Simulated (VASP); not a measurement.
A convergence study with VASP on SiNi (space group no. 62 when undisturbed): a few settings are varied, all else stays as given below, so the limit is that of these other settings. One atom is moved off its site, so that forces are finite.

```yaml
crystal:
  lattice:
    - [5.15696, 0.00000, 0.00000]
    - [0.00000, 3.33126, 0.00000]
    - [0.00000, 0.00000, 5.58649]
  atoms:
    - { symbol: Si, position: [0.82109, 0.75000, 0.59127] }
    - { symbol: Si, position: [0.17891, 0.25000, 0.41768] }
    - { symbol: Si, position: [0.67891, 0.25000, 0.08232] }
    - { symbol: Si, position: [0.32109, 0.75000, 0.91768] }
    - { symbol: Ni, position: [0.50795, 0.25000, 0.68852] }
    - { symbol: Ni, position: [0.49205, 0.75000, 0.31148] }
    - { symbol: Ni, position: [0.99205, 0.75000, 0.18852] }
    - { symbol: Ni, position: [0.00795, 0.25000, 0.81148] }
```

All values below come from PBE GGA, VASP's PBE PAW potentials (set 64) (plane waves; VASP 6.6.1). The last row used: 300 eV cut-off, 7×10×6 Γ-centred mesh, Gaussian smearing of 0.10 eV, potentials Si Ni.

```json
[
 {"setting": "EDIFF = 1E-01", "E (eV/atom)": "-5.9492", "pressure (GPa)": "2.77", "largest force (eV/Å)": "0.474", "irreducible k-points": "132"},
 {"setting": "EDIFF = 1E-02", "E (eV/atom)": "-5.9498", "pressure (GPa)": "2.13", "largest force (eV/Å)": "0.485", "irreducible k-points": "132"},
 {"setting": "EDIFF = 1E-03", "E (eV/atom)": "-5.9486", "pressure (GPa)": "3.07", "largest force (eV/Å)": "0.483", "irreducible k-points": "132"},
 {"setting": "EDIFF = 1E-04", "E (eV/atom)": "-5.9487", "pressure (GPa)": "3.67", "largest force (eV/Å)": "0.478", "irreducible k-points": "132"},
 {"setting": "EDIFF = 1E-05", "E (eV/atom)": "-5.9486", "pressure (GPa)": "3.08", "largest force (eV/Å)": "0.478", "irreducible k-points": "132"},
 {"setting": "EDIFF = 1E-06", "E (eV/atom)": "-5.9486", "pressure (GPa)": "…", "largest force (eV/Å)": "0.477", "irreducible k-points": "132"},
 {"setting": "EDIFF = 1E-07", "E (eV/atom)": "-5.9486", "pressure (GPa)": "3.20", "largest force (eV/Å)": "0.477", "irreducible k-points": "132"},
 {"setting": "EDIFF = 1E-08", "E (eV/atom)": "-5.9486", "pressure (GPa)": "3.21", "largest force (eV/Å)": "0.477", "irreducible k-points": "132"},
 {"setting": "EDIFF = 1E-10", "E (eV/atom)": "-5.9486", "pressure (GPa)": "3.21", "largest force (eV/Å)": "0.477", "irreducible k-points": "132"}
]
```

Complete the blank.

- EDIFF = 1E-06, pressure (GPa): 3.19

Left out are rungs that failed or repeat a setting and relaxations that didn't move; long series are thinned to 24 rows.

The structure comes from a computed database's SiNi entry (space group no. 62). The cell was not relaxed at this level, it is distorted from the ideal structure. The run is not spin-polarised, so no magnetic state was tried.
